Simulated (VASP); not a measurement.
Output of a VASP run:

### OSZICAR
```
       N       E                     dE             d eps       ncg     rms          rms(c)
DAV:   1     0.124667406205E+03    0.12467E+03   -0.10937E+04  9270   0.196E+03
DAV:   2    -0.371548293813E+01   -0.12838E+03   -0.12232E+03  9044   0.320E+02
DAV:   3    -0.798120128400E+01   -0.42657E+01   -0.41989E+01 11116   0.685E+01
DAV:   4    -0.802734555378E+01   -0.46144E-01   -0.46135E-01 10051   0.610E+00
DAV:   5    -0.802874552509E+01   -0.14000E-02   -0.14000E-02 13310   0.116E+00    0.111E+01
DAV:   6    -0.750275247941E+01    0.52599E+00   -0.83213E+00  8999   0.836E+01    0.545E+00
DAV:   7    -0.712452665205E+01    0.37823E+00   -0.30782E+00 10952   0.889E+01    0.567E+00
DAV:   8    -0.706672308208E+01    0.57804E-01   -0.24716E-01 12142   0.133E+01    0.281E+00
DAV:   9    -0.705932685644E+01    0.73962E-02   -0.26765E-02 13526   0.425E+00    0.192E-01
DAV:  10    -0.705881123207E+01    0.51562E-03   -0.44555E-03 13095   0.109E+00    0.107E-01
DAV:  11    -0.705880067913E+01    0.10553E-04   -0.14571E-04 13259   0.308E-01    0.297E-02
DAV:  12    -0.705879537382E+01    0.53053E-05   -0.17860E-05 13902   0.124E-01    0.354E-03
DAV:  13    -0.705879493777E+01    0.43605E-06   -0.58742E-07 12762   0.145E-02    0.285E-03
DAV:  14    -0.705879503774E+01   -0.99966E-07   -0.14309E-07  6291   0.121E-02
   1 F= -.70587950E+01 E0= -.70587182E+01  d E =-.230588E-03
```

OUTCAR:
```
------------------------ aborting loop because EDIFF is reached ----------------------------------------
  FORCE on cell =-STRESS in cart. coord.  units (eV):
  Direction    XX          YY          ZZ          XY          YZ          ZX
  --------------------------------------------------------------------------------------
  Total        0.3974828      0.4877993      0.0518722     -0.0000000      0.0000000      0.0000000
  in kB       21.4667759     26.3444812      2.8014518     -0.0000000      0.0000000      0.0000000
  external PRESSURE =      16.8709030 kB  Pullay stress =       0.0000000 kB
  volume of cell :       29.67
      direct lattice vectors                 reciprocal lattice vectors
     2.837916473  0.000000000  0.000000000     0.352371188  0.000000000  0.000000000
     0.000000000  2.809537309  0.000000000     0.000000000  0.355930493  0.000000000
     0.000000000  0.000000000  3.720726126     0.000000000  0.000000000  0.268764743
 POSITION                                       TOTAL-FORCE (eV/Angst)
 -----------------------------------------------------------------------------------
      0.00000      0.00000      0.00000         0.000000      0.000000      0.000000
      1.41896      1.40477      1.86036         0.000000      0.000000      0.000000
 -----------------------------------------------------------------------------------
    total drift:                               -0.000000      0.000000      0.000000
  FREE ENERGIE OF THE ION-ELECTRON SYSTEM (eV)
  ---------------------------------------------------
  free  energy   TOTEN  =        -7.0587950377 eV

  energy  without entropy=       -7.0585644502  energy(sigma->0) =       -7.05871818
```
(Selected blocks of OUTCAR.)

POSCAR:
```
CuAu
1
    2.8379164734     0.0000000000     0.0000000000
    0.0000000000     2.8095373086     0.0000000000
    0.0000000000    -0.0000000000     3.7207261260
Cu Au
1 1
Direct
  0.0000000000   0.0000000000   0.0000000000
  0.5000000000   0.5000000000   0.5000000000
```

### Question
Reconstruct the remaining input files.

### Answer
This is not unique; one that fits is the input of the run itself, PBE GGA, plane waves, VASP's PBE PAW potentials (set 64).

**KPOINTS**
```
Automatic
0
Gamma
 12 12 10
0 0 0
```

### INCAR
```
ENCUT = 480   # plane-wave cut-off (eV)
LCHARG = .FALSE.
EDIFF = 1E-7   # SCF stop (eV)
ALGO = Normal   # blocked Davidson
NELM = 100   # most electronic steps
LMAXMIX = 6   # l cut-off of mixed one-centre charges
LREAL = .FALSE.
SYSTEM = CuAu
ISIF = 2
ISMEAR = 1   # Methfessel-Paxton
LWAVE = .FALSE.
PREC = Accurate
LASPH = .TRUE.
GGA = PE   # PBE
SIGMA = 0.1   # width (eV)
```

POTCAR, in this order: Cu Au (PBE.64 set). Program: vasp_std.

The compound is CuAu in the L1_0 structure. This cell was strained or had an atom moved on purpose.
